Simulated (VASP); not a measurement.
# LaSb (F-43m) in VASP: settings compared

The runs below take LaSb through single point, with PBE, r2SCAN.

Everything below comes from runs of VASP 6.6.1. Logs are shortened: lines on timing, memory, paths and dates and some standing lists are left out, and cuts for length are marked.

## (1) The cell of the first run

The structure is cubic, space group F-43m (No. 216). The conventional cell has a = 7.086 Å, b = 7.086 Å, c = 7.086 Å, α = 90.00°, β = 90.00°, γ = 90.00°. Within 4.0 Å of La (site symmetry -43m) lie 4 Sb at 3.07 Å. Sb (site symmetry -43m) has 4 La at 3.07 Å within 4.0 Å.

## (2) Single point, PBE (44.47 Å³/atom)

Contents of INCAR:

```
SYSTEM = LaSb
PREC = Accurate
ENCUT = 500
EDIFF = 1E-6
ISMEAR = 0
SIGMA = 0.05
LREAL = .False.
LASPH = .True.
NELM = 200
ALGO = Normal
ISIF = 2
LWAVE = .False.
LCHARG = .False.
GGA = PE
NBANDS = 15
GGA_COMPAT = .False.
LMAXMIX = 6
```

Contents of KPOINTS:

```
regular mesh
0
Gamma
  6 6 6
  0 0 0
```

Contents of POSCAR:

```
LaSb
1.0
    0.0000000000      3.5427960316      3.5427960316
    3.5427960316      0.0000000000      3.5427960316
    3.5427960316      3.5427960316      0.0000000000
La Sb
1 1
Direct
    0.0000000000      0.0000000000      0.0000000000
    0.2500000000      0.2500000000      0.2500000000
```

Potentials or basis: VASP PAW PBE potentials, release 64 (La, Sb).

Run with:

```sh
> cat potpaw_PBE.64/La/POTCAR potpaw_PBE.64/Sb/POTCAR > POTCAR
> mpirun -np 1 vasp_std > vasp.out
```

OUTCAR:

```text
SYSTEM = LaSb
   PREC = Accurate
   ENCUT = 500
   EDIFF = 1E-6
   ISMEAR = 0
   LREAL = .False.
   LASPH = .True.
   NELM = 200
   ISIF = 2
   GGA = PE

 ion  position               nearest neighbor table
   1  0.000  0.000  0.000-   2 3.07   2 3.07   2 3.07   2 3.07
   2  0.250  0.250  0.250-   1 3.07   1 3.07   1 3.07   1 3.07

  LATTYP: Found a face centered cubic cell.
 ALAT       =     7.0855920632

  Lattice vectors:

 A1 = (   0.0000000000,   3.5427960316,   3.5427960316)
 A2 = (   3.5427960316,   0.0000000000,   3.5427960316)
 A3 = (   3.5427960316,   3.5427960316,   0.0000000000)

Analysis of symmetry for initial positions (statically):
=====================================================================
 Subroutine PRICEL returns:
 Original cell was already a primitive cell.

 Routine SETGRP: Setting up the symmetry group for a
 face centered cubic supercell.

 Subroutine GETGRP returns: Found 24 space group operations
 (whereof 24 operations were pure point group operations)
 out of a pool of 48 trial point group operations.

The static configuration has the point symmetry T_d .

Analysis of symmetry for dynamics (positions and initial velocities):
=====================================================================
 Subroutine PRICEL returns:
 Original cell was already a primitive cell.

 Routine SETGRP: Setting up the symmetry group for a
 face centered cubic supercell.

 Subroutine GETGRP returns: Found 24 space group operations
 (whereof 24 operations were pure point group operations)
 out of a pool of 48 trial point group operations.

The dynamic configuration has the point symmetry T_d .

 Subroutine INISYM returns: Found 24 space group operations
 (whereof 24 operations are pure point group operations),
 and found     1 'primitive' translations

----------------------------------------------------------------------------------------

                                     Primitive cell

  volume of cell :      88.9341

  direct lattice vectors                    reciprocal lattice vectors
     0.000000000  3.542796032  3.542796032    -0.141131467  0.141131467  0.141131467
     3.542796032  0.000000000  3.542796032     0.141131467 -0.141131467  0.141131467
     3.542796032  3.542796032  0.000000000     0.141131467  0.141131467 -0.141131467

  length of vectors
     5.010270197  5.010270197  5.010270197     0.244446871  0.244446871  0.244446871

  position of ions in fractional coordinates (direct lattice)
     0.000000000  0.000000000  0.000000000
     0.250000000  0.250000000  0.250000000

  ion indices of the primitive-cell ions
   primitive index   ion index
                 1           1
                 2           2

----------------------------------------------------------------------------------------

 KPOINTS: regular mesh

Automatic generation of k-mesh.
 Grid dimensions read from file:
 generate k-points for:    6    6    6

 Generating k-lattice:

  Cartesian coordinates                     Fractional coordinates (reciprocal lattice)
    -0.023521911  0.023521911  0.023521911     0.166666667  0.000000000  0.000000000
     0.023521911 -0.023521911  0.023521911     0.000000000  0.166666667  0.000000000
     0.023521911  0.023521911 -0.023521911     0.000000000  0.000000000  0.166666667

  Length of vectors
     0.040741145  0.040741145  0.040741145

  Shift w.r.t. Gamma in fractional coordinates (k-lattice)
     0.000000000  0.000000000  0.000000000

 Subroutine IBZKPT returns following result:
 ===========================================

 Found     16 irreducible k-points:

 Following reciprocal coordinates:
            Coordinates               Weight
  0.000000  0.000000  0.000000      1.000000
  0.166667  0.000000  0.000000      8.000000
  0.333333  0.000000  0.000000      8.000000
  0.500000  0.000000  0.000000      4.000000
  0.166667  0.166667  0.000000      6.000000
  0.333333  0.166667  0.000000     24.000000
[... 8 lines left out ...]
 -0.333333  0.333333  0.166667     24.000000
 -0.333333  0.500000  0.166667     12.000000
   k-points           NKPTS =     16   k-points in BZ     NKDIM =     16   number of bands    NBANDS=     15
   number of dos      NEDOS =    301   number of ions     NIONS =      2
   total plane-waves  NPLWV =  64000
   dimension x,y,z NGX =    40 NGY =   40 NGZ =   40
   dimension x,y,z NGXF=    80 NGYF=   80 NGZF=   80
   ions per type =               1   1
   NGX,Y,Z   is equivalent  to a cutoff of  13.27, 13.27, 13.27 a.u.
   NGXF,Y,Z  is equivalent  to a cutoff of  26.54, 26.54, 26.54 a.u.
 SYSTEM =  LaSb
   PREC   = accura    normal or accurate (medium, high low for compatibility)
   ISTART =      0    job   : 0-new  1-cont  2-samecut
   ICHARG =      2    charge: 1-file 2-atom 10-const
   ISPIN  =      1    spin polarized calculation?
   LNONCOLLINEAR =      F non collinear calculations
   LSORBIT =      F    spin-orbit coupling
   LASPH  =      T    aspherical Exc in radial PAW
   ENCUT  =  500.0 eV  36.75 Ry    6.06 a.u.   9.13  9.13  9.13*2*pi/ulx,y,z
   NELM   =    200;   NELMIN=  2; NELMDL= -5     # of ELM steps
   EDIFF  = 0.1E-05   stopping-criterion for ELM
   LREAL  =      F    real-space projection
   EDIFFG = 0.1E-04   stopping-criterion for IOM
   NSW    =      0    number of steps for IOM
   IBRION =     -1    ionic relax: 0-MD 1-quasi-New 2-CG
   NFREE  =      0    steps in history (QN), initial steepest desc. (CG)
   ISIF   =      2    stress and relaxation
   ISYM   =      2    0-nonsym 1-usesym 2-fastsym
   POTIM  = 0.5000    time-step for ionic-motion
   TEBEG  =    0.0;   TEEND  =   0.0 temperature during run
   PSTRESS=    0.0 pullay stress
   NELECT =      16.0000    total number of electrons
   NUPDOWN=      -1.0000    fix difference up-down
   EMIN   =  10.00;   EMAX   =-10.00  energy-range for DOS
   EFERMI =   0.00;   METHOD = LEGACY
   ISMEAR =     0;   SIGMA  =   0.05  broadening in eV -4-tet -1-fermi 0-gaus
   EFERMI_NEDOS =   21; number of points for ismear=-14 and -15
   IALGO  =     38    algorithm
   IMIX   =      4    mixing-type and parameters
     AMIX     =   0.40;   BMIX     =  1.00
     AMIX_MAG =   1.60;   BMIX_MAG =  1.00
  volume/ion in A,a.u.               =      44.47       300.08
  Fermi-wavevector in a.u.,A,eV,Ry     =   0.924184  1.746455 11.620967  0.854117
  Thomas-Fermi vector in A             =   2.049903
   LORBIT       =      0    0 simple, 1 ext, 2 COOP (PROOUT), +10 PAW based schemes
   GGA     = PE    functional components
   LHFCALC =     F    Hartree Fock is set to
   AEXX    =    0.0000 exact exchange contribution
   IVDW    =     0    specifies the selected vdW correction
   LEPSILON=     F    determine dielectric tensor
   LRPA    =     F    only Hartree local field effects (RPA)
 non-spin polarized calculation
 Gauss-broadening in eV      SIGMA  =   0.05
  energy-cutoff  :      500.00
  volume of cell :       88.93
 maximum number of plane-waves:      2285
 NGX is ok and might be reduce to    40
   NGX = 19   NGY = 19   NGZ = 19

 number of electron      16.0000000 magnetization

 Free energy of the ion-electron system (eV)
  ---------------------------------------------------
  ext. energy  EPLUGINS =         0.00000000
  ---------------------------------------------------
  free energy    TOTEN  =       -10.42157291 eV

  energy without entropy =      -10.42157291  energy(sigma->0) =      -10.42157291

 E-fermi :   4.1669     XC(G=0):  -8.0291

 val. band max:        3.9399787792   @ k =  -0.3333   0.5000   0.1667
 cond. band min:       5.1692512345   @ k =  -0.3333   0.5000   0.1667
 fundamental gap:      1.2292724553
 Fermi energy:         4.1668858241

 k-point     1 :       0.0000    0.0000    0.0000
  band No.  band energies     occupation
      1     -28.4320      2.00000
      2     -12.1320      2.00000
      3     -12.1320      2.00000
      4     -12.1320      2.00000
      5      -4.0307      2.00000
      6       2.8652      2.00000
      7       2.8652      2.00000
      8       2.8652      2.00000
      9       5.6196      0.00000
     10       6.3138      0.00000
     11       6.3138      0.00000
     12       6.3139      0.00000
     13       6.4197      0.00000
     14       6.4197      0.00000
     15       6.4198      0.00000

 k-point     2 :       0.1667    0.0000    0.0000
  band No.  band energies     occupation
      1     -28.4302      2.00000
      2     -12.1769      2.00000
      3     -12.1375      2.00000
      4     -12.1375      2.00000
      5      -3.8950      2.00000
      6       2.6599      2.00000
      7       2.9641      2.00000
      8       2.9641      2.00000
      9       5.9059      0.00000
     10       6.1906      0.00000
     11       6.1906      0.00000
     12       6.2999      0.00000
     13       6.3853      0.00000
     14       6.3853      0.00000
     15       6.4211      0.00000

 k-point     3 :       0.3333    0.0000    0.0000
  band No.  band energies     occupation
      1     -28.4265      2.00000
      2     -12.2641      2.00000
      3     -12.1486      2.00000
      4     -12.1486      2.00000
      5      -3.6310      2.00000
      6       2.5486      2.00000
      7       3.1395      2.00000
      8       3.1395      2.00000
      9       6.0817      0.00000
     10       6.1449      0.00000
     11       6.1449      0.00000
     12       6.2730      0.00000
     13       6.3880      0.00000
     14       6.3880      0.00000
     15       6.4239      0.00000
[... 199 lines left out ...]
 k-point    15 :      -0.3333    0.3333    0.1667
  band No.  band energies     occupation
      1     -28.4229      2.00000
      2     -12.2928      2.00000
      3     -12.2028      2.00000
      4     -12.1737      2.00000
      5      -3.3628      2.00000
      6       2.8000      2.00000
      7       2.9063      2.00000
      8       3.7028      2.00000
      9       5.3821      0.00000
     10       6.1426      0.00000
     11       6.2448      0.00000
     12       6.3023      0.00000
     13       6.3640      0.00000
     14       6.4082      0.00000
     15       6.4787      0.00000

 k-point    16 :      -0.3333    0.5000    0.1667
  band No.  band energies     occupation
      1     -28.4223      2.00000
      2     -12.3003      2.00000
      3     -12.2006      2.00000
      4     -12.1859      2.00000
      5      -3.3179      2.00000
      6       2.4203      2.00000
      7       3.3321      2.00000
      8       3.9400      2.00000
      9       5.1693      0.00000
     10       6.1419      0.00000
     11       6.2425      0.00000
     12       6.3085      0.00000
     13       6.3513      0.00000
     14       6.4215      0.00000
     15       6.5032      0.00000

------------------------ aborting loop because EDIFF is reached ----------------------------------------

  FORCE on cell =-STRESS in cart. coord.  units (eV):
  Direction    XX          YY          ZZ          XY          YZ          ZX
  --------------------------------------------------------------------------------------
  -------------------------------------------------------------------------------------
  Total        1.7205061      1.7205061      1.7205061      0.0000000      0.0000000      0.0000000
  in kB       30.9954799     30.9954799     30.9954799      0.0000000      0.0000000      0.0000000
  external PRESSURE =      30.9954799 kB  Pullay stress =       0.0000000 kB

 VOLUME and BASIS-vectors are now :
 -----------------------------------------------------------------------------
  energy-cutoff  :      500.00
  volume of cell :       88.93
      direct lattice vectors                 reciprocal lattice vectors
     0.000000000  3.542796032  3.542796032    -0.141131467  0.141131467  0.141131467
     3.542796032  0.000000000  3.542796032     0.141131467 -0.141131467  0.141131467
     3.542796032  3.542796032  0.000000000     0.141131467  0.141131467 -0.141131467

 POSITION                                       TOTAL-FORCE (eV/Angst)
 -----------------------------------------------------------------------------------
      0.00000      0.00000      0.00000        -0.000000     -0.000000      0.000000
      1.77140      1.77140      1.77140         0.000000      0.000000     -0.000000
 -----------------------------------------------------------------------------------
    total drift:                               -0.000000     -0.000000      0.000000

  FREE ENERGIE OF THE ION-ELECTRON SYSTEM (eV)
  ---------------------------------------------------
  free  energy   TOTEN  =       -10.4215729114 eV

  energy  without entropy=      -10.4215729114  energy(sigma->0) =      -10.42157291
```

It took 31 s on 1 thread of Intel Xeon 8259CL, shared host; peak memory 0.25 GiB.

Results:

```
Free energy            : -10.4216 eV
Pressure               : 3.1 GPa
Band gap on the k mesh : 1.23 eV
```

Caveat: the cell stands under pressure; spin-orbit coupling is left out, which moves the levels of the heavy elements. A k mesh can miss the band edges.

## (3) Single point, PBE (48.50 Å³/atom)

This run uses another cell than the first one, of 48.50 Å³/atom.

Contents of INCAR:

```
SYSTEM = LaSb
PREC = Accurate ; ENCUT = 500
EDIFF = 1E-6 ; ISMEAR = 0
SIGMA = 0.05 ; LREAL = .FALSE.
LASPH = .TRUE. ; NELM = 200
ALGO = Normal ; ISIF = 2
LWAVE = .FALSE. ; LCHARG = .FALSE.
GGA = PE ; NBANDS = 15
GGA_COMPAT = .FALSE. ; LMAXMIX = 6
```

Contents of KPOINTS:

```
regular mesh
0
G
  6 6 6
  0 0 0
```

Contents of POSCAR:

```
LaSb
1.0
    0.0000000000      3.6468388680      3.6468388680
    3.6468388680      0.0000000000      3.6468388680
    3.6468388680      3.6468388680      0.0000000000
La Sb
1 1
Direct
    0.0000000000      0.0000000000      0.0000000000
    0.2500000000      0.2500000000      0.2500000000
```

Potentials or basis: VASP PAW PBE potentials, release 64 (La, Sb).

Run with:

```sh
> cat potpaw_PBE.64/La/POTCAR potpaw_PBE.64/Sb/POTCAR > POTCAR
> mpirun -np 1 vasp_std > vasp.out
```

Run time: 32 s. Hardware: 1 thread of Intel Xeon 8259CL, shared host; peak memory 0.26 GiB.

It converged, with:

| Quantity | Value |
| --- | --- |
| Free energy | -10.4902 eV |
| Pressure | -0.2 GPa |
| Band gap on the k mesh | 1.33 eV |

Levels at points of the mesh, in eV from the valence-band top:
```
           k point  band 5  band 6  band 7  band 8  band 9  band 10  band 11  band 12
(0.00, 0.00, 0.00)   -7.76   -0.90   -0.90   -0.90    1.62     2.17     2.17     2.17
(0.50, 0.00, 0.00)   -7.33   -1.19   -0.59   -0.59    2.01     2.08     2.09     2.09
(0.50, 0.50, 0.00)   -7.19   -1.65   -0.01   -0.01    1.38     2.06     2.12     2.17
```

Caveat: spin-orbit coupling is left out, which moves the levels of the heavy elements.

## (4) Single point, r2SCAN (46.23 Å³/atom)

This run uses another cell than the first one, of 46.23 Å³/atom.

Contents of POSCAR:

```
LaSb
1.0
    0.0000000000      3.5889901854      3.5889901854
    3.5889901854      0.0000000000      3.5889901854
    3.5889901854      3.5889901854      0.0000000000
La Sb
1 1
Direct
    0.0000000000      0.0000000000      0.0000000000
    0.2500000000      0.2500000000      0.2500000000
```

Contents of INCAR.step1:

```
SYSTEM = LaSb
PREC     = Accurate       ! precision mode
ENCUT    = 550            ! plane-wave cutoff, eV
ISMEAR   = 0              ! smearing method
SIGMA    = 0.05           ! smearing width, eV
LREAL    = .FALSE.        ! projectors in reciprocal space
LASPH    = .TRUE.         ! aspherical terms in the spheres
NELM     = 200            ! most SCF steps
NBANDS   = 15             ! bands
GGA      = PE             ! functional
ALGO     = Normal         ! electronic algorithm
EDIFF    = 1E-5           ! SCF threshold, eV
LWAVE    = .TRUE.         ! write WAVECAR
LCHARG   = .FALSE.        ! write CHGCAR
GGA_COMPAT= .FALSE.      
LMAXMIX  = 6              ! l up to which the mixer works
```

Contents of INCAR.step2:

```
SYSTEM = LaSb
PREC     = Accurate       ! precision mode
ENCUT    = 550            ! plane-wave cutoff, eV
EDIFF    = 1E-6           ! SCF threshold, eV
ISMEAR   = 0              ! smearing method
SIGMA    = 0.05           ! smearing width, eV
LREAL    = .FALSE.        ! projectors in reciprocal space
LASPH    = .TRUE.         ! aspherical terms in the spheres
NELM     = 200            ! most SCF steps
ALGO     = Normal         ! electronic algorithm
ISIF     = 2              ! what is computed and relaxed
LWAVE    = .FALSE.        ! write WAVECAR
LCHARG   = .FALSE.        ! write CHGCAR
METAGGA  = R2SCAN         ! meta-GGA
LMIXTAU  = .TRUE.       
NBANDS   = 15             ! bands
ISTART   = 1            
GGA_COMPAT= .FALSE.      
LMAXMIX  = 6              ! l up to which the mixer works
```

Contents of KPOINTS:

```
Automatic mesh
0
G
  6 6 6
  0 0 0
```

Run with:

```sh
> cat potpaw_PBE.64/La/POTCAR potpaw_PBE.64/Sb/POTCAR > POTCAR
> cp INCAR.step1 INCAR
> mpirun -np 1 vasp_std > vasp.out
> cp INCAR.step2 INCAR
> mpirun -np 1 vasp_std > vasp.out
```

Run time: 2.1 min. Hardware: 1 thread of Intel Xeon 8259CL, shared host; peak memory 0.28 GiB.

The run converged. Its results:

```yaml
Free_energy: -57.3626 eV
Pressure: 1.5 GPa
Band_gap_on_the_k_mesh: 1.51 eV
```

Levels at points of the mesh, in eV from the valence-band top:
```tsv
k point	band 4	band 5	band 6	band 7	band 8	band 9	band 10	band 11	band 12	band 13
(0.00, 0.00, 0.00)	-16.74	-8.13	-1.02	-1.02	-1.02	2.09	2.78	2.78	2.78	2.89
(0.50, 0.00, 0.00)	-16.76	-7.63	-1.25	-0.67	-0.67	2.51	2.65	2.65	2.65	2.86
(0.50, 0.50, 0.00)	-16.79	-7.45	-1.78	-0.02	-0.02	1.57	2.60	2.73	2.78	2.78
```

Caveat: the PAW data sets were made with another functional, which shifts forces and pressure a little; spin-orbit coupling is left out, which moves the levels of the heavy elements.

[end of part 1 of 2]
